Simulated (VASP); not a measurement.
Input for VASP

### KPOINTS
```
K-points
0
Gamma
  5 5 5
```

### INCAR
```
LREAL = F
PREC = Accurate
MAGMOM = 24*0.0
LMAXMIX = 4   # l cut-off of mixed one-centre charges
ENCUT = 300
LORBIT = 11   # lm-projected
ISIF = 2   # forces and stress, cell fixed
LWAVE = F
SYSTEM = SiMo3
LNONCOLLINEAR = T
ISMEAR = -1   # Fermi-Dirac
LASPH = T   # aspherical one-centre terms
GGA = PE
SIGMA = 0.1   # width (eV)
ALGO = Normal   # blocked Davidson
LCHARG = F
EDIFF = 1E-6   # SCF stop (eV)
LSORBIT = T
NELM = 100
GGA_COMPAT = F
```

### POSCAR
```
SiMo3
1
    4.8143990000     0.0000000000     0.0000000000
    0.0000000000     4.8143990000     0.0000000000
    0.0000000000     0.0000000000     4.8143990000
Si Mo
2 6
Direct
  0.5000000000   0.5000000000   0.5000000000
  0.0000000000   0.0000000000   0.0000000000
  0.0000000000   0.5000000000   0.2500000000
  0.0000000000   0.5000000000   0.7500000000
  0.2500000000   0.0000000000   0.5000000000
  0.7500000000   0.0000000000   0.5000000000
  0.5000000000   0.2500000000   0.0000000000
  0.5000000000   0.7500000000   0.0000000000
```

POTCAR, in this order: Si Mo_sv (PBE.64 set). Program: vasp_ncl.

Q: Translate this PBE+SOC calculation to Quantum ESPRESSO's pw.x.

A: One equivalent input (not run):
```
&CONTROL
  calculation = 'scf'
  pseudo_dir = './pseudo'
  outdir = './out'
  tprnfor = .true.
  tstress = .true.
/
&SYSTEM
  ibrav = 0
  nat = 8
  ntyp = 2
  ecutwfc = 80
  occupations = 'smearing'
  smearing = 'fermi-dirac'
  degauss = 0.00735
  input_dft = 'pbe'
  noncolin = .true.
  lspinorb = .true.
/
&ELECTRONS
  conv_thr = 7.3e-08
  electron_maxstep = 100
/
ATOMIC_SPECIES
  Si 28.085 Si.upf
  Mo 95.950 Mo.upf
CELL_PARAMETERS angstrom
     4.8143990    0.0000000    0.0000000
     0.0000000    4.8143990    0.0000000
     0.0000000    0.0000000    4.8143990
ATOMIC_POSITIONS crystal
  Si   0.5000000  0.5000000  0.5000000
  Si   0.0000000  0.0000000  0.0000000
  Mo   0.0000000  0.5000000  0.2500000
  Mo   0.0000000  0.5000000  0.7500000
  Mo   0.2500000  0.0000000  0.5000000
  Mo   0.7500000  0.0000000  0.5000000
  Mo   0.5000000  0.2500000  0.0000000
  Mo   0.5000000  0.7500000  0.0000000
K_POINTS automatic
  5 5 5 0 0 0
```
Limits of the translation: the potentials are each code's own (VASP's PAW set, PseudoDojo norm-conserving files, fully relativistic, in pw.x), so ENCUT and ecutwfc are chosen apart and not converted; conv_thr bounds pw.x's estimated SCF error, while EDIFF bounds the energy change between steps.

The structure comes from a computed database's SiMo3 entry; how it stands against other phases isn't given here. The cell was not relaxed at this level. The run is one of a series of settings (GGA_COMPAT = .FALSE., LNONCOLLINEAR = .TRUE., LSORBIT = .TRUE., MAGMOM = 0.0 0.0 0.0 0.0 0.0 0.0 0.0 0.0 0.0 0.0 0.0 0.0 0.0 0.0 0.0 0.0 0.0 0.0 0.0 0.0 0.0 0.0 0.0 0.0, program vasp_ncl against the base run), some of them coarse on purpose.
